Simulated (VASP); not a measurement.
Output of a VASP run:

OUTCAR:
```
 ion  position               nearest neighbor table
   1  0.750  0.250  0.750-   5 2.06   6 2.06   4 3.36   2 3.36   3 3.36   3 3.36   4 3.36   2 3.36
                             3 3.36   3 3.36   2 3.36   4 3.36   4 3.36   2 3.36
   2  0.250  0.750  0.750-   5 2.06   6 2.06   4 3.36   1 3.36   3 3.36   3 3.36   4 3.36   1 3.36
                             4 3.36   4 3.36   1 3.36   3 3.36   3 3.36   1 3.36
   3  0.750  0.750  0.250-   5 2.06   6 2.06   4 3.36   1 3.36   2 3.36   1 3.36   2 3.36   1 3.36
                             4 3.36   1 3.36   2 3.36   4 3.36   2 3.36   4 3.36
   4  0.250  0.250  0.250-   5 2.06   6 2.06   3 3.36   1 3.36   2 3.36   1 3.36   2 3.36   2 3.36
                             3 3.36   2 3.36   1 3.36   3 3.36   1 3.36   3 3.36
   5  0.000  0.000  0.000-   1 2.06   2 2.06   3 2.06   4 2.06
   6  0.500  0.500  0.500-   1 2.06   2 2.06   3 2.06   4 2.06
  LATTYP: Found a simple cubic cell.
 ALAT       =     4.7570860358
 Subroutine PRICEL returns:
 Original cell was already a primitive cell.
 Subroutine GETGRP returns: Found 48 space group operations
The static configuration has the point symmetry T_d .
 The point group associated with its full space group is O_h .
The dynamic configuration has the point symmetry T_d .
 Subroutine INISYM returns: Found 48 space group operations
 Subroutine IBZKPT returns following result:
 Found     20 irreducible k-points:

 Following reciprocal coordinates:
            Coordinates               Weight
  0.000000  0.000000  0.000000      1.000000
  0.142857  0.000000  0.000000      6.000000
  0.285714  0.000000  0.000000      6.000000
  0.428571  0.000000  0.000000      6.000000
  0.142857  0.142857  0.000000     12.000000
  0.285714  0.142857  0.000000     24.000000
  0.428571  0.142857  0.000000     24.000000
  0.285714  0.285714  0.000000     12.000000
  0.428571  0.285714  0.000000     24.000000
  0.428571  0.428571  0.000000     12.000000
  0.142857  0.142857  0.142857      8.000000
  0.285714  0.142857  0.142857     24.000000
  0.428571  0.142857  0.142857     24.000000
  0.285714  0.285714  0.142857     24.000000
  0.428571  0.285714  0.142857     48.000000
  0.428571  0.428571  0.142857     24.000000
  0.285714  0.285714  0.285714      8.000000
  0.428571  0.285714  0.285714     24.000000
  0.428571  0.428571  0.285714     24.000000
  0.428571  0.428571  0.428571      8.000000
   k-points           NKPTS =     20   k-points in BZ     NKDIM =     20   number of bands    NBANDS=     33
   number of dos      NEDOS =    301   number of ions     NIONS =      6
   total plane-waves  NPLWV =  46656
   dimension x,y,z NGX =    36 NGY =   36 NGZ =   36
   dimension x,y,z NGXF=    72 NGYF=   72 NGZF=   72
   ions per type =               4   2
   PREC   = accura    normal or accurate (medium, high low for compatibility)
   ISTART =      0    job   : 0-new  1-cont  2-samecut
   ICHARG =      2    charge: 1-file 2-atom 10-const
   ISPIN  =      1    spin polarized calculation?
   LNONCOLLINEAR =      F non collinear calculations
   LSORBIT =      F    spin-orbit coupling
   INIWAV =      1    electr: 0-lowe 1-rand  2-diag
   ENCUT  =  520.0 eV  38.22 Ry    6.18 a.u.   8.85  8.85  8.85*2*pi/ulx,y,z
   NELM   =    100;   NELMIN=  2; NELMDL= -5     # of ELM steps
   EDIFF  = 0.1E-06   stopping-criterion for ELM
   LREAL  =      F    real-space projection
   NLSPLINE    = F    spline interpolate recip. space projectors
   LMAXMIX     =    4 max onsite mixed and CHGCAR
   VOSKOWN=      0    Vosko Wilk Nusair interpolation
   EDIFFG = 0.1E-05   stopping-criterion for IOM
   NSW    =      0    number of steps for IOM
   NBLOCK =      1;   KBLOCK =      1    inner block; outer block
   IBRION =     -1    ionic relax: 0-MD 1-quasi-New 2-CG
   NFREE  =      0    steps in history (QN), initial steepest desc. (CG)
   ISIF   =      2    stress and relaxation
   ISYM   =      2    0-nonsym 1-usesym 2-fastsym
   TEIN   =    0.0    initial temperature
   TEBEG  =    0.0;   TEEND  =   0.0 temperature during run
   SMASS  =  -3.00    Nose mass-parameter (am)
   PSTRESS=    0.0 pullay stress
   NELECT =      56.0000    total number of electrons
   EFERMI =   0.00;   METHOD = LEGACY
   ISMEAR =     1;   SIGMA  =   0.10  broadening in eV -4-tet -1-fermi 0-gaus
   IALGO  =     38    algorithm
...
```

### OSZICAR
```
       N       E                     dE             d eps       ncg     rms          rms(c)
DAV:   1     0.388651074627E+03    0.38865E+03   -0.29208E+04  1320   0.164E+03
DAV:   2    -0.213177595036E+01   -0.39078E+03   -0.37988E+03  1444   0.362E+02
DAV:   3    -0.256877224595E+02   -0.23556E+02   -0.23270E+02  1509   0.863E+01
DAV:   4    -0.260316331357E+02   -0.34391E+00   -0.34327E+00  1425   0.113E+01
DAV:   5    -0.260348964345E+02   -0.32633E-02   -0.32617E-02  1552   0.109E+00    0.210E+01
DAV:   6    -0.220274861158E+02    0.40074E+01   -0.26665E+01  1631   0.379E+01    0.122E+01
DAV:   7    -0.217145055931E+02    0.31298E+00   -0.24755E+00  1415   0.129E+01    0.881E+00
DAV:   8    -0.218416467063E+02   -0.12714E+00   -0.17753E+00  1445   0.713E+00    0.430E+00
DAV:   9    -0.216946892754E+02    0.14696E+00   -0.45580E-01  1687   0.422E+00    0.963E-01
DAV:  10    -0.216930020012E+02    0.16873E-02   -0.41912E-02  1362   0.118E+00    0.224E-01
DAV:  11    -0.216929552868E+02    0.46714E-04   -0.11320E-03  1581   0.193E-01    0.140E-01
DAV:  12    -0.216929943238E+02   -0.39037E-04   -0.17709E-04  1465   0.115E-01    0.503E-02
DAV:  13    -0.216929584360E+02    0.35888E-04   -0.13632E-04  2002   0.936E-02    0.130E-02
DAV:  14    -0.216929598845E+02   -0.14485E-05   -0.16827E-05  1358   0.251E-02    0.121E-02
DAV:  15    -0.216929591480E+02    0.73652E-06   -0.39900E-06  1467   0.123E-02    0.178E-03
DAV:  16    -0.216929590043E+02    0.14368E-06   -0.27731E-07  1103   0.481E-03    0.141E-03
DAV:  17    -0.216929590524E+02   -0.48134E-07   -0.35141E-08   734   0.137E-03
   1 F= -.21692959E+02 E0= -.21693081E+02  d E =0.367261E-03
```

OUTCAR:
```
------------------------ aborting loop because EDIFF is reached ----------------------------------------
  FORCE on cell =-STRESS in cart. coord.  units (eV):
  Direction    XX          YY          ZZ          XY          YZ          ZX
  --------------------------------------------------------------------------------------
  Total        1.5668534      1.5668534      1.5668534     -0.0000000     -0.0000000     -0.0000000
  in kB       23.3193232     23.3193232     23.3193232     -0.0000000     -0.0000000     -0.0000000
  external PRESSURE =      23.3193232 kB  Pullay stress =       0.0000000 kB
  volume of cell :      107.65
      direct lattice vectors                 reciprocal lattice vectors
     4.757086036  0.000000000  0.000000000     0.210212721  0.000000000  0.000000000
     0.000000000  4.757086036  0.000000000     0.000000000  0.210212721  0.000000000
     0.000000000  0.000000000  4.757086036     0.000000000  0.000000000  0.210212721
  FREE ENERGIE OF THE ION-ELECTRON SYSTEM (eV)
  ---------------------------------------------------
  free  energy   TOTEN  =       -21.6929590524 eV

  energy  without entropy=      -21.6933263138  energy(sigma->0) =      -21.69308147
```
(Selected blocks of OUTCAR.)

POSCAR:
```
Ag2O
1
    4.7570860358     0.0000000000     0.0000000000
    0.0000000000     4.7570860358     0.0000000000
    0.0000000000     0.0000000000     4.7570860358
Ag O
4 2
Direct
  0.7500000000   0.2500000000   0.7500000000
  0.2500000000   0.7500000000   0.7500000000
  0.7500000000   0.7500000000   0.2500000000
  0.2500000000   0.2500000000   0.2500000000
  0.0000000000   0.0000000000   0.0000000000
  0.5000000000   0.5000000000   0.5000000000
```

Write an INCAR and KPOINTS that could have produced this output.

One answer among several that fit: the input of the run itself, PW91 GGA, plane waves, VASP's PBE PAW potentials (set 64).

INCAR:
```
# general
SYSTEM  = Ag2O
PREC    = Accurate
ENCUT   = 520
LREAL   = F
LASPH   = T   # aspherical one-centre terms

# electronic loop
EDIFF   = 1E-7   # SCF stop (eV)
NELM    = 100   # most electronic steps
ALGO    = Normal
LMAXMIX = 4

# smearing
ISMEAR  = 1
SIGMA   = 0.1   # width (eV)

# functional
GGA     = 91   # PW91

# ions
ISIF    = 2

# output
LWAVE   = F
LCHARG  = F
```

File KPOINTS:
```
Regular mesh
0
Gamma
  7 7 7
0 0 0
```

POTCAR, in this order: Ag O (PBE.64 set). Program: vasp_std.

The compound is Ag2O in the cuprite structure. This cell is one point of a volume scan, at 0.97 of the reference volume.
